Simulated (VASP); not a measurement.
All values below come from PBEsol GGA, VASP's PBE PAW potentials (set 64) (plane waves; VASP).

VASP ran on this input.

POSCAR:
```
PtTe2
1.0
  2.0234623432  -3.5047392037   0.0000000000
  2.0234623432   3.5047392037   0.0000000000
  0.0000000000   0.0000000000   5.1150783202
Te Pt
2 1
Cartesian
  2.0234623432   1.1682487377   1.3444837887
  2.0234623432  -1.1682487377   3.7705945315
  0.0000000000   0.0000000000   5.1150783202
```

### KPOINTS
```
Regular mesh
0
gamma
 9 9 6
```

**INCAR**
```
SYSTEM = PtTe2
PREC = Accurate
ENCUT = 520
EDIFF = 1E-7
NELM = 100
ALGO = Normal
LREAL = .FALSE.
LASPH = .TRUE.
ISMEAR = 1
SIGMA = 0.1
GGA = PS
LMAXMIX = 6
LWAVE = .FALSE.
LCHARG = .FALSE.
ISIF = 4
IBRION = 2
NSW = 30
EDIFFG = -0.01
```

POTCAR, in this order: Te Pt (PBE.64 set). Program: vasp_std.

Output

File OSZICAR:
```
       N       E                     dE             d eps       ncg     rms          rms(c)
DAV:   1     0.106754673025E+03    0.10675E+03   -0.94981E+03  1876   0.125E+03
DAV:   2    -0.113163466827E+02   -0.11807E+03   -0.11503E+03  2350   0.219E+02
DAV:   3    -0.156680165062E+02   -0.43517E+01   -0.43147E+01  2308   0.444E+01
DAV:   4    -0.157232133011E+02   -0.55197E-01   -0.55191E-01  2441   0.538E+00
DAV:   5    -0.157240610995E+02   -0.84780E-03   -0.84779E-03  2364   0.565E-01    0.138E+01
DAV:   6    -0.154212127157E+02    0.30285E+00   -0.27713E+00  1902   0.152E+01    0.914E+00
DAV:   7    -0.152988322930E+02    0.12238E+00   -0.67433E-01  1888   0.838E+00    0.391E+00
DAV:   8    -0.152706960913E+02    0.28136E-01   -0.75817E-02  2077   0.226E+00    0.107E+00
DAV:   9    -0.152679341410E+02    0.27620E-02   -0.10264E-02  2084   0.933E-01    0.528E-01
DAV:  10    -0.152678714427E+02    0.62698E-04   -0.14831E-03  2154   0.268E-01    0.897E-02
DAV:  11    -0.152678366515E+02    0.34791E-04   -0.28705E-04  2084   0.141E-01    0.387E-02
DAV:  12    -0.152678386267E+02   -0.19752E-05   -0.14275E-05  2217   0.278E-02    0.366E-02
DAV:  13    -0.152678368111E+02    0.18156E-05   -0.31725E-06  1958   0.136E-02    0.674E-03
DAV:  14    -0.152678363127E+02    0.49841E-06   -0.24065E-06  2098   0.133E-02    0.130E-03
DAV:  15    -0.152678363421E+02   -0.29367E-07   -0.91627E-08  1056   0.225E-03
   1 F= -.15267836E+02 E0= -.15267975E+02  d E =-.152678E+02
       N       E                     dE             d eps       ncg     rms          rms(c)
DAV:   1    -0.152680063358E+02   -0.17002E-03   -0.84877E-03  1909   0.630E-01    0.854E-02
DAV:   2    -0.152679571832E+02    0.49153E-04   -0.28076E-04  2112   0.124E-01    0.352E-02
DAV:   3    -0.152679440402E+02    0.13143E-04   -0.23100E-05  2309   0.391E-02    0.188E-02
DAV:   4    -0.152679399582E+02    0.40819E-05   -0.10985E-05  2091   0.249E-02    0.115E-02
DAV:   5    -0.152679398688E+02    0.89388E-07   -0.16061E-06  1993   0.108E-02    0.268E-03
DAV:   6    -0.152679399307E+02   -0.61877E-07   -0.11255E-07  1022   0.263E-03
   2 F= -.15267940E+02 E0= -.15268070E+02  d E =-.103589E-03
       N       E                     dE             d eps       ncg     rms          rms(c)
DAV:   1    -0.152680131139E+02   -0.73245E-04   -0.48677E-03  1895   0.477E-01    0.646E-02
DAV:   2    -0.152679849480E+02    0.28166E-04   -0.16208E-04  2126   0.947E-02    0.270E-02
DAV:   3    -0.152679774912E+02    0.74568E-05   -0.13243E-05  2295   0.296E-02    0.145E-02
DAV:   4    -0.152679751959E+02    0.22953E-05   -0.63593E-06  2112   0.189E-02    0.884E-03
DAV:   5    -0.152679751667E+02    0.29218E-07   -0.92824E-07  1965   0.823E-03
   3 F= -.15267975E+02 E0= -.15268098E+02  d E =-.138825E-03
```

**OUTCAR**
```
------------------------ aborting loop because EDIFF is reached ----------------------------------------
  FORCE on cell =-STRESS in cart. coord.  units (eV):
  Direction    XX          YY          ZZ          XY          YZ          ZX
  --------------------------------------------------------------------------------------
  Total        0.0133253      0.0133253      0.0317895      0.0000000      0.0000000      0.0000000
  in kB        0.2942753      0.2942753      0.7020385      0.0000000      0.0000000      0.0000000
  external PRESSURE =       0.4301964 kB  Pullay stress =       0.0000000 kB
  volume of cell :       72.55
      direct lattice vectors                 reciprocal lattice vectors
     2.021786483 -3.501836530 -0.000000000     0.247306036 -0.142782222  0.000000000
     2.021786483  3.501836530  0.000000000     0.247306036  0.142782222 -0.000000000
     0.000000000  0.000000000  5.123561617    -0.000000000 -0.000000000  0.195176730
  FREE ENERGIE OF THE ION-ELECTRON SYSTEM (eV)
  ---------------------------------------------------
  free  energy   TOTEN  =       -15.2679751667 eV

  energy  without entropy=      -15.2683450199  energy(sigma->0) =      -15.26809845

 reached required accuracy - stopping structural energy minimisation
```
(Selected blocks of OUTCAR.)

CONTCAR:
```
PtTe2
   1.00000000000000
     2.0217864828308203   -3.5018365302032155   -0.0000000000000000
     2.0217864828308203    3.5018365302032155    0.0000000000000000
     0.0000000000000000    0.0000000000000000    5.1235616171662182
  Te              Pt
     2     1
Direct
     0.3333330000000032    0.6666669999999968    0.2624659956296773
     0.6666669999999968    0.3333330000000032    0.7375340043703227
     0.0000000000000000    0.0000000000000000    1.0000000000000000
```

**OUTCAR**
```
 val. band max:        8.6421595178   @ k =   0.0000   0.3333   0.1667

 cond. band min:       8.7138281300   @ k =   0.4444   0.1111   0.0000


 Fermi energy:         8.7002332273

 k-point     1 :       0.0000    0.0000    0.0000
  band No.  band energies     occupation
      1      -5.4453      2.00000
      2      -1.8648      2.00000
      3       1.9030      2.00000
      4       2.9423      2.00000
      5       2.9423      2.00000
      6       4.9434      2.00000
      7       4.9434      2.00000
      8       6.0427      2.00000
      9       8.1907      2.00000
     10       8.1907      2.00000
     11       9.5850     -0.00000
     12       9.5850     -0.00000
     13      10.3053     -0.00000
     14      11.1949      0.00000
     15      12.8551      0.00000

 k-point     2 :       0.1111    0.0000    0.0000
  band No.  band energies     occupation
      1      -5.3115      2.00000
      2      -1.9507      2.00000
      3       2.0574      2.00000
      4       3.0152      2.00000
      5       3.0592      2.00000
      6       4.8238      2.00000
      7       4.8804      2.00000
      8       5.8670      2.00000
      9       7.3442      2.00000
     10       7.7604      2.00000
     11       8.8776     -0.03096
     12       9.9528     -0.00000
     13      10.5666     -0.00000
     14      12.0705      0.00000
     15      13.3650      0.00000

 k-point     3 :       0.2222    0.0000    0.0000
  band No.  band energies     occupation
      1      -4.9259      2.00000
      2      -2.1815      2.00000
      3       2.4905      2.00000
      4       3.2134      2.00000
      5       3.3346      2.00000
      6       4.2656      2.00000
      7       4.7534      2.00000
      8       5.3861      2.00000
      9       6.5284      2.00000
     10       6.9856      2.00000
     11       7.8567      2.00000
     12      10.3836     -0.00000
     13      10.5481     -0.00000
     14      12.5060      0.00000
     15      13.8609      0.00000
...
```

Unless said otherwise, spin-orbit coupling is left out, though it shifts the bands of the heavy elements here.

The compound is PtTe2 in the 1T layered structure. This run relaxes it. Symmetry was kept, so distortions that lower it aren't found.
